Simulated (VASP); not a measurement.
## Vacuum and the quasiparticle gap of a sheet of BP

How does the G0W0 gap of a single sheet of BP depend on the vacuum between its repeats?

Method: PBE; plane waves and PAW (B, P), in the first sound run; inputs show where later runs differ, in VASP 6.6.1.

### 1. Starting point

The cell holds 2 atoms: 1 B and 1 P. Its edges and angles: a = 3.091 Å, b = 3.091 Å, c = 8.000 Å, α = 90.0°, β = 90.0°, γ = 120.0°. Vacuum lies along c.

### 2. Relaxation

The atoms are relaxed first inside the given cell, which is kept (ISIF = 2), since band edges depend on the positions.

INCAR

```
SYSTEM = BP
PREC = Accurate
ENCUT = 420
EDIFF = 1E-06
NELM = 100
ISMEAR = 0
SIGMA = 0.05
LREAL = .FALSE.
ALGO = Normal
GGA = PE
NBANDS = 10
LWAVE = .FALSE.
LCHARG = .FALSE.
KPAR = 8
IBRION = 2
NSW = 60
ISIF = 2
EDIFFG = -0.01
```

POSCAR

```
BP
1.0
    3.0907006461      0.0000000000      0.0000000000
   -1.5453503230      2.6766252750      0.0000000000
    0.0000000000      0.0000000000      8.0000000000
B P
1 1
Direct
    0.3333333333      0.6666666667      0.4750000000
    0.6666666667      0.3333333333      0.5250000000
```

KPOINTS

```
Automatic mesh
0
Gamma
8 8 1
0 0 0
```

The projector-augmented-wave data sets are B and P (PBE family, release 64).

Run with:

```bash
$ mpirun -np 8 vasp_std
```

The program printed:

```text
[banner, memory and clock lines left out]
running    8 mpi-ranks, on    1 nodes
 distrk:  each k-point on    1 cores,    8 groups
 distr:  one band on    1 cores,    1 groups

 POSCAR found type information on POSCAR B P
 POSCAR found :  2 types and       2 ions
|                                                                             |
|           W    W    AA    RRRRR   N    N  II  N    N   GGGG   !!!           |
|           W    W   A  A   R    R  NN   N  II  NN   N  G    G  !!!           |
|           W    W  A    A  R    R  N N  N  II  N N  N  G       !!!           |
|           W WW W  AAAAAA  RRRRR   N  N N  II  N  N N  G  GGG   !            |
|           WW  WW  A    A  R   R   N   NN  II  N   NN  G    G                |
|           W    W  A    A  R    R  N    N  II  N    N   GGGG   !!!           |
|                                                                             |
|     For optimal performance we recommend to set                             |
|       NCORE = 2 up to number-of-cores-per-socket                            |
|     NCORE specifies how many cores store one orbital (NPAR=cpu/NCORE).      |
|     This setting can greatly improve the performance of VASP for DFT.       |
|     The default, NCORE=1 might be grossly inefficient on modern             |
|     multi-core architectures or massively parallel machines. Do your        |
|     Unfortunately you need to use the default for GW and RPA                |
|     calculations (for HF NCORE is supported but not extensively tested      |
|     yet).                                                                   |
|                                                                             |

 LDA part: xc-table for (Slater+PW92), standard interpolation
 POSCAR, INCAR and KPOINTS ok, starting setup
 FFT: planning ... GRIDC
 FFT: planning ... GRID_SOFT
 FFT: planning ... GRID
 WAVECAR not read
 entering main loop
       N       E                     dE             d eps       ncg     rms          rms(c)
DAV:   1     0.252681530632E+02    0.25268E+02   -0.30596E+03   208   0.517E+02
DAV:   2    -0.110464950345E+02   -0.36315E+02   -0.34456E+02   270   0.107E+02
DAV:   3    -0.128794522135E+02   -0.18330E+01   -0.18255E+01   286   0.259E+01
DAV:   4    -0.129035721935E+02   -0.24120E-01   -0.24117E-01   298   0.316E+00
DAV:   5    -0.129037552409E+02   -0.18305E-03   -0.18305E-03   274   0.242E-01    0.784E+00
DAV:   6    -0.120573738729E+02    0.84638E+00   -0.26116E+00   254   0.657E+00    0.418E+00
DAV:   7    -0.118597899208E+02    0.19758E+00   -0.35880E-01   264   0.322E+00    0.182E+00
DAV:   8    -0.118229664269E+02    0.36823E-01   -0.10172E-01   270   0.163E+00    0.410E-01
DAV:   9    -0.118207232289E+02    0.22432E-02   -0.44952E-03   260   0.414E-01    0.132E-01
DAV:  10    -0.118207333987E+02   -0.10170E-04   -0.84325E-04   218   0.184E-01    0.755E-02
DAV:  11    -0.118220944555E+02   -0.13611E-02   -0.18071E-03   216   0.197E-01    0.298E-02
DAV:  12    -0.118223471038E+02   -0.25265E-03   -0.91953E-05   230   0.550E-02    0.168E-02
DAV:  13    -0.118224544680E+02   -0.10736E-03   -0.26945E-05   204   0.343E-02    0.106E-02
DAV:  14    -0.118224664477E+02   -0.11980E-04   -0.18551E-06   260   0.877E-03    0.431E-03
DAV:  15    -0.118224794141E+02   -0.12966E-04   -0.15526E-06   238   0.655E-03    0.214E-03
DAV:  16    -0.118224802149E+02   -0.80080E-06   -0.10201E-07   302   0.170E-03
   1 F= -.11822480E+02 E0= -.11822480E+02  d E =-.118225E+02
 curvature:   0.00 expect dE= 0.000E+00 dE for cont linesearch  0.000E+00
 trial: gam= 0.00000 g(F)=  0.113E+00 g(S)=  0.000E+00 ort = 0.000E+00 (trialstep = 0.100E+01)
 search vector abs. value=  0.113E+00
 bond charge predicted
       N       E                     dE             d eps       ncg     rms          rms(c)
DAV:   1    -0.119094813375E+02   -0.87002E-01   -0.27315E+00   202   0.110E+01    0.470E-01
DAV:   2    -0.119120707959E+02   -0.25895E-02   -0.54550E-02   256   0.150E+00    0.307E-01
DAV:   3    -0.119120032171E+02    0.67579E-04   -0.17201E-03   288   0.245E-01    0.164E-01
DAV:   4    -0.119120678203E+02   -0.64603E-04   -0.17810E-04   234   0.819E-02    0.336E-02
DAV:   5    -0.119120790611E+02   -0.11241E-04   -0.16301E-05   238   0.272E-02    0.828E-03
DAV:   6    -0.119120823326E+02   -0.32714E-05   -0.54754E-06   224   0.127E-02    0.312E-03
DAV:   7    -0.119120858383E+02   -0.35058E-05   -0.96699E-07   240   0.529E-03    0.141E-03
DAV:   8    -0.119120925115E+02   -0.66731E-05   -0.68044E-07   236   0.393E-03    0.826E-04
DAV:   9    -0.119120940435E+02   -0.15321E-05   -0.60493E-08   262   0.131E-03    0.558E-04
DAV:  10    -0.119120951100E+02   -0.10665E-05   -0.51869E-08   230   0.126E-03    0.183E-04
DAV:  11    -0.119120952612E+02   -0.15119E-06   -0.81732E-09   270   0.504E-04
   2 F= -.11912095E+02 E0= -.11912095E+02  d E =-.896150E-01
[...]
3 F= -.11983224E+02 E0= -.11983224E+02  d E =-.160743E+00
[...]
4 F= -.11962624E+02 E0= -.11962624E+02  d E =-.140144E+00
 curvature:  10.89 expect dE= 0.155E+00 dE for cont linesearch  0.155E+00
 ZBRENT: bracketing found
 ZBRENT: interpolating
 opt :   3.7853  next Energy=   -11.998318 (dE=-0.176E+00)
 bond charge predicted
       N       E                     dE             d eps       ncg     rms          rms(c)
DAV:   1    -0.119889160577E+02   -0.26292E-01   -0.98125E+00   206   0.213E+01    0.817E-01
DAV:   2    -0.119978608418E+02   -0.89448E-02   -0.20034E-01   260   0.268E+00    0.538E-01
DAV:   3    -0.119982115898E+02   -0.35075E-03   -0.50261E-03   266   0.465E-01    0.371E-01
DAV:   4    -0.119985132565E+02   -0.30167E-03   -0.10567E-03   234   0.181E-01    0.238E-02
DAV:   5    -0.119985107531E+02    0.25034E-05   -0.80257E-05   260   0.562E-02    0.185E-02
DAV:   6    -0.119985165985E+02   -0.58454E-05   -0.92658E-06   222   0.197E-02    0.375E-03
DAV:   7    -0.119985181941E+02   -0.15956E-05   -0.16084E-06   232   0.695E-03    0.293E-03
DAV:   8    -0.119985193212E+02   -0.11271E-05   -0.24950E-07   228   0.280E-03    0.106E-03
DAV:   9    -0.119985200293E+02   -0.70814E-06   -0.10013E-07   232   0.150E-03
   5 F= -.11998520E+02 E0= -.11998520E+02  d E =-.176040E+00
 curvature:  -1.06 expect dE=-0.798E-05 dE for cont linesearch -0.798E-05
 trial: gam=-0.00811 g(F)=  0.755E-05 g(S)=  0.000E+00 ort = 0.923E-03 (trialstep = 0.156E+01)
 search vector abs. value=  0.605E-09
 reached required accuracy - stopping structural energy minimisation
```

It took 5.8 s on 8 MPI ranks of Intel Xeon 6975P-C (Granite Rapids), shared host; peak memory 1.4 GiB; 43 s of CPU time.

The logs omit lines about the potential files and the build; timing stands in the text.

OUTCAR, selected parts (step 2):

```text
ion  position               nearest neighbor table
   1  0.333  0.667  0.475-   2 1.83   2 1.83   2 1.83
   2  0.667  0.333  0.525-   1 1.83   1 1.83   1 1.83

  LATTYP: Found a hexagonal cell.
 ALAT       =     3.0907006461
 C/A-ratio  =     2.5884098514

 Subroutine GETGRP returns: Found  6 space group operations
 (whereof  6 operations were pure point group operations)

The static configuration has the point symmetry C_3v.

 Found     10 irreducible k-points:

   k-points           NKPTS =     10   k-points in BZ     NKDIM =     10   number of bands    NBANDS=     10

   dimension x,y,z NGX =    24 NGY =   24 NGZ =   54
   dimension x,y,z NGXF=    48 NGYF=   48 NGZF=  108

   ENCUT  =  420.0 eV  30.87 Ry    5.56 a.u.   5.16  5.16 13.37*2*pi/ulx,y,z

   NELECT =       8.0000    total number of electrons

 k-points in reciprocal lattice and weights: Automatic mesh
   0.00000000  0.00000000  0.00000000       0.016
   0.12500000  0.00000000  0.00000000       0.094
   0.25000000  0.00000000  0.00000000       0.094
   0.37500000  0.00000000  0.00000000       0.094
   0.50000000  0.00000000  0.00000000       0.047
   0.12500000  0.12500000  0.00000000       0.094
   0.25000000  0.12500000  0.00000000       0.188
   0.37500000  0.12500000  0.00000000       0.188
   0.25000000  0.25000000  0.00000000       0.094
   0.37500000  0.25000000  0.00000000       0.094

 average (electrostatic) potential at core
       1 -32.7848       2 -89.0086

 E-fermi :  -0.8444

 k-point     1 :       0.0000    0.0000    0.0000
  band No.  band energies     occupation
      1     -15.0104      2.00000
      2      -5.3651      2.00000
      3      -2.2763      2.00000
      4      -2.2763      2.00000
      5       2.5192      0.00000
      6       4.3037      0.00000
      7       4.3037      0.00000
      8       5.9881      0.00000
      9       6.0947      0.00000
    ...

 k-point     2 :       0.1250    0.0000    0.0000
  band No.  band energies     occupation
      1     -14.7517      2.00000
      2      -5.0834      2.00000
      3      -3.4162      2.00000
      4      -2.7476      2.00000
      5       2.8218      0.00000
      6       3.9519      0.00000
      7       5.3266      0.00000
      8       6.2720      0.00000
      9       6.8494      0.00000
    ...

 k-point     3 :       0.2500    0.0000    0.0000
  band No.  band energies     occupation
      1     -13.9908      2.00000
      2      -5.7407      2.00000
      3      -4.2535      2.00000
      4      -3.5966      2.00000
      5       3.1815      0.00000
      6       3.8586      0.00000
      7       4.8007      0.00000
      8       7.2119      0.00000
      9       7.7997      0.00000
    ...

  Total        4.4074019      4.4074019      0.0387787      0.0000000      0.0000000     -0.0000000
  in kB      106.6986031    106.6986031      0.9387919      0.0000000      0.0000000     -0.0000000
  external PRESSURE =      71.4453327 kB  Pullay stress =       0.0000000 kB

  energy-cutoff  :      420.00
  volume of cell :       66.18
      direct lattice vectors                 reciprocal lattice vectors
     3.090700646  0.000000000  0.000000000     0.323551231  0.186802391  0.000000000
    -1.545350323  2.676625275  0.000000000     0.000000000  0.373604781  0.000000000
     0.000000000  0.000000000  8.000000000     0.000000000  0.000000000  0.125000000

 POSITION                                       TOTAL-FORCE (eV/Angst)
 -----------------------------------------------------------------------------------
     -0.00000      1.78442      3.99746         0.000000      0.000000      0.008844
      1.54535      0.89221      4.00254        -0.000000      0.000000     -0.008844
 -----------------------------------------------------------------------------------
    total drift:                               -0.000000      0.000000     -0.000033

  FREE ENERGIE OF THE ION-ELECTRON SYSTEM (eV)
  ---------------------------------------------------
  free  energy   TOTEN  =       -11.9985200293 eV

  energy  without entropy=      -11.9985200293  energy(sigma->0) =      -11.99852003

 reached required accuracy - stopping structural energy minimisation

[... 3 further parts left out ...]
```

The run keeps the 6 symmetry operations of its start, so it cannot find a distortion of lower symmetry.

The steps of the relaxation:

```csv
step,energy less that of the first step (eV),largest force (eV/Å)
1,0.0000,1.0813
2,-0.0896,0.6616
3,-0.1607,0.2393
4,-0.1401,0.3847
5,-0.1760,0.0088
```

The atoms that moved most (Å):

```csv
atom,dx,dy,dz,length
B1,0.000,0.000,0.197,0.197
P2,0.000,0.000,-0.197,0.197
```

The relaxed structure:

```xyz
2
Lattice="3.0907 0.0000 0.0000 -1.5454 2.6766 0.0000 0.0000 0.0000 8.0000" Properties=species:S:1:pos:R:3
B     0.0000    1.7844    3.9975
P     1.5454    0.8922    4.0025
```

This step gave:

```
free energy (TOTEN) : -12.00 eV
Fermi energy        : -0.8444 eV
```

At PBE, with these data sets, the largest force is down to 0.0088 eV/Å. The lattice constant was typed and isn't relaxed: the sheet is compressed, by 8.5 N/m.

[end of part 1 of 5]

[Lines on the potential files, build, host, timing and source positions are cut from VASP's logs without a mark.]

[Logs are printed without paths, hosts, clocks, repeated set-up lines and the standing remarks that a program may print on its own settings, such as how far it seeks lower states.]

[Hosts, paths, dates, database ids (printed as entryN), source tags and the programs' standing remarks are cut or masked in the printed files.]

[Pressures printed for these runs are not shown converged in the cutoff: they can be off by several GPa and have the wrong sign.]

[In band tables of VASP the shares of atoms and orbitals are scaled to a sum of 1 inside the atoms' spheres.]
